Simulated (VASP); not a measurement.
A convergence study with VASP on SrO (space group no. 225 when undisturbed): a few settings are varied, all else stays as given below, so the limit is that of these other settings. One atom is moved off its site, so that forces are finite.

```xyz
2
Lattice="0.0000 2.5671 2.5671 2.5671 0.0000 2.5671 2.5671 2.5671 0.0000" Properties=species:S:1:pos:R:3 pbc="T T T"
Sr     0.0000     0.0000     0.0500
O      2.5671     2.5671     2.5671
```

All values below come from PBEsol GGA, VASP's PBE PAW potentials (set 64) (plane waves; VASP 6.6.1). The last row used: 400 eV cut-off, 8×8×8 Γ-centred mesh, Fermi-Dirac smearing of 0.050 eV, potentials Sr_sv O.

```json
[
 {"setting": "NBANDS = 8", "pressure (GPa)": "-3.04", "irreducible k-points": "59"},
 {"setting": "NBANDS = 9", "pressure (GPa)": "-3.02", "irreducible k-points": "59"},
 {"setting": "NBANDS = 10", "pressure (GPa)": "-3.03", "irreducible k-points": "59"},
 {"setting": "NBANDS = 11", "pressure (GPa)": "-3.03", "irreducible k-points": "59"},
 {"setting": "NBANDS = 12", "pressure (GPa)": "-3.03", "irreducible k-points": "59"},
 {"setting": "NBANDS = 14", "pressure (GPa)": "-3.03", "irreducible k-points": "59"},
 {"setting": "NBANDS = 18", "pressure (GPa)": "-3.03", "irreducible k-points": "59"},
 {"setting": "NBANDS = 24", "pressure (GPa)": "-3.03", "irreducible k-points": "59"},
 {"setting": "NBANDS = 40", "pressure (GPa)": "-3.03", "irreducible k-points": "59"}
]
```

VASP warned of too few bands at NBANDS = 8.

Left out are rungs that failed or repeat a setting and relaxations that didn't move; long series are thinned to 24 rows.

The structure is a typed SrO crystal (space group no. 225). The cell was not relaxed at this level, it is distorted from the ideal structure. At NBANDS = 8 every band is filled, hence the warning; the larger settings include empty bands.
